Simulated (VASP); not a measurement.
Method: PBE GGA, VASP's PBE PAW potentials (set 64) (plane waves; VASP).

A VASP calculation is set up with these files.

File POSCAR:
```
CoPtO2
1.0
  1.4122700000   0.8153740000   5.9393900000
 -1.4122700000   0.8153740000   5.9393900000
  0.0000000000  -1.6307490000   5.9393900000
Co Pt O
1 1 2
Cartesian
 -0.0461995885  -0.0026235605   8.9322248634
  0.0095144630   0.0257552276   0.0262639826
  0.0057352285   0.0116467348  15.8149741165
  0.0309498970  -0.0347782711   1.9537860981
```

INCAR:
```
SYSTEM = CoPtO2
PREC = Accurate
ENCUT = 400
EDIFF = 1E-6
NELM = 100
ALGO = Normal
LREAL = .FALSE.
LASPH = .TRUE.
ISMEAR = 0
SIGMA = 0.1
GGA = PE
LMAXMIX = 6
LWAVE = .FALSE.
LCHARG = .FALSE.
ISIF = 2
```

### KPOINTS
```
Automatic
0
Gamma
7 7 7
0 0 0
```

POTCAR, in this order: Co Pt O (PBE.64 set). Program: vasp_std.

The resulting files:

OSZICAR:
```
       N       E                     dE             d eps       ncg     rms          rms(c)
DAV:   1     0.229160059390E+03    0.22916E+03   -0.13514E+04  6640   0.147E+03
DAV:   2    -0.803337923419E+01   -0.23719E+03   -0.22142E+03  7117   0.368E+02
DAV:   3    -0.305083272071E+02   -0.22475E+02   -0.21434E+02  7386   0.128E+02
DAV:   4    -0.311198713001E+02   -0.61154E+00   -0.60634E+00  7304   0.213E+01
DAV:   5    -0.311374459154E+02   -0.17575E-01   -0.17570E-01  8125   0.356E+00    0.287E+01
DAV:   6    -0.329938952050E+02   -0.18564E+01   -0.44784E+01  7899   0.119E+02    0.359E+01
DAV:   7    -0.274429712626E+02    0.55509E+01   -0.29113E+01  7599   0.160E+02    0.197E+01
DAV:   8    -0.262633562534E+02    0.11796E+01   -0.78939E+00  9006   0.292E+01    0.628E+00
DAV:   9    -0.262486696923E+02    0.14687E-01   -0.34267E-01  6566   0.606E+00    0.234E+00
DAV:  10    -0.262463867324E+02    0.22830E-02   -0.33981E-02  9553   0.245E+00    0.981E-01
DAV:  11    -0.262433620640E+02    0.30247E-02   -0.84269E-03  9119   0.123E+00    0.557E-01
DAV:  12    -0.262423550535E+02    0.10070E-02   -0.26325E-03  8423   0.741E-01    0.287E-01
DAV:  13    -0.262421823325E+02    0.17272E-03   -0.78844E-04  8379   0.359E-01    0.106E-01
DAV:  14    -0.262421529652E+02    0.29367E-04   -0.98051E-05 10262   0.175E-01    0.422E-02
DAV:  15    -0.262421518020E+02    0.11633E-05   -0.27391E-05  8056   0.562E-02    0.144E-02
DAV:  16    -0.262421515488E+02    0.25316E-06   -0.46980E-06  6504   0.330E-02
   1 F= -.26242152E+02 E0= -.26235956E+02  d E =-.123915E-01
```

File OUTCAR:
```
------------------------ aborting loop because EDIFF is reached ----------------------------------------
  FORCE on cell =-STRESS in cart. coord.  units (eV):
  Direction    XX          YY          ZZ          XY          YZ          ZX
  --------------------------------------------------------------------------------------
  Total        0.5652433     -0.0881278      2.2773866     -0.0738218     -0.5545135      0.1550174
  in kB       22.0687701     -3.4407706     88.9159095     -2.8822232    -21.6498466      6.0523374
  external PRESSURE =      35.8479697 kB  Pullay stress =       0.0000000 kB
  volume of cell :       41.04
      direct lattice vectors                 reciprocal lattice vectors
     1.412270000  0.815374000  5.939390000     0.354039950  0.204405093  0.056122498
    -1.412270000  0.815374000  5.939390000    -0.354039950  0.204405093  0.056122498
     0.000000000 -1.630749000  5.939390000     0.000000000 -0.408810187  0.056122463
 POSITION                                       TOTAL-FORCE (eV/Angst)
 -----------------------------------------------------------------------------------
     -0.04620     -0.00262      8.93222         1.725660     -0.249122     -0.988997
      0.00951     -1.60499      5.96565         0.200547     -0.265459     -1.382131
      0.00574      0.01165     15.81497        -0.873854     -0.070003      0.588707
      0.03095     -0.03478      1.95379        -1.052353      0.584583      1.782421
 -----------------------------------------------------------------------------------
    total drift:                               -0.000058      0.000033      0.000875
  FREE ENERGIE OF THE ION-ELECTRON SYSTEM (eV)
  ---------------------------------------------------
  free  energy   TOTEN  =       -26.2421515488 eV

  energy  without entropy=      -26.2297600788  energy(sigma->0) =      -26.23595581
```
(Selected blocks of OUTCAR.)

At this cut-off the stress carries a Pulay error, which pulls relaxed volumes low.

The structure comes from a computed database's CoPtO2 entry; how it stands against other phases isn't given here. The cell was not relaxed at this level, atoms are displaced from their ideal sites. The run is not spin-polarised, so no magnetic state was tried. The electron count is odd and the run is not spin-polarised, which forces a metal.
